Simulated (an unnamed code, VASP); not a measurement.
**One calculation of CrC3, two programs**

```
CELL_PARAMETERS angstrom
3.60164 0.00000 0.00000
0.00000 3.60164 0.00000
0.00000 0.00000 3.60164
ATOMIC_POSITIONS crystal
Cr 0.00000 0.00000 0.00000
C 0.00000 0.50000 0.50000
C 0.50000 0.00000 0.50000
C 0.50000 0.50000 0.00000
```

Change from the starting cell: species swapped into the VPt3 type (Pm-3m, No. 221).

Alike in both runs: task relaxation of cell and atoms; functional PBE; k mesh 6 × 6 × 6; occupations gaussian, width 0.1 eV; collinear spin.

|  | VASP | unnamed code |
| --- | --- | --- |
| version | VASP 6.6.1 | unnamed code |
| potentials or method | VASP PAW PBE potentials, release 64 (Cr_pv, C) | scalar-relativistic, plane waves, PAW |
| plane-wave cutoff (eV) | 600 | 420 |
| valence electrons in the cell | 24 | 26 |

|  | VASP | unnamed code | unnamed code less VASP |
| --- | --- | --- | --- |
| gap on the k mesh at the Fermi level, each at its own relaxed structure (eV) | none | none | - |
| net moment per atom (μB) | 0.36 | 0.36 | -0.002 |
| size of the moment on the site where the two differ most (μB) | 1.45 | 1.30 | -0.143 |
| relaxed volume (Å³/atom) | 7.56 | 7.55 | -0.007 |
| relaxed cell length with the largest relative difference (Å) | 3.115 | 3.114 | -0.0010 |
| energy change over the relaxation (meV/atom) | -767 | -646 | +121.2 |

Site moments also hang on the region over which each program counts them. A gap of «none» marks a metal or a gap that the smearing closes. The two sets of potentials don't hold the same shells in valence.

Caveats: the volume moved by over 15 %.

Cost of the runs:

- unnamed code: 11 s of wall time on 1 thread of an Intel Xeon 6975P-C (Granite Rapids), started by `dft run input.yaml --threads 1 --pin off --max-ram 2048MiB --backend cpu --events-out ev --progress --plain --runs-dir out`.

Each time is that of a single run on a host shared with other jobs, which can slow it. The unnamed code's time covers its whole relaxation, of 7 steps. The unnamed code was a development build.
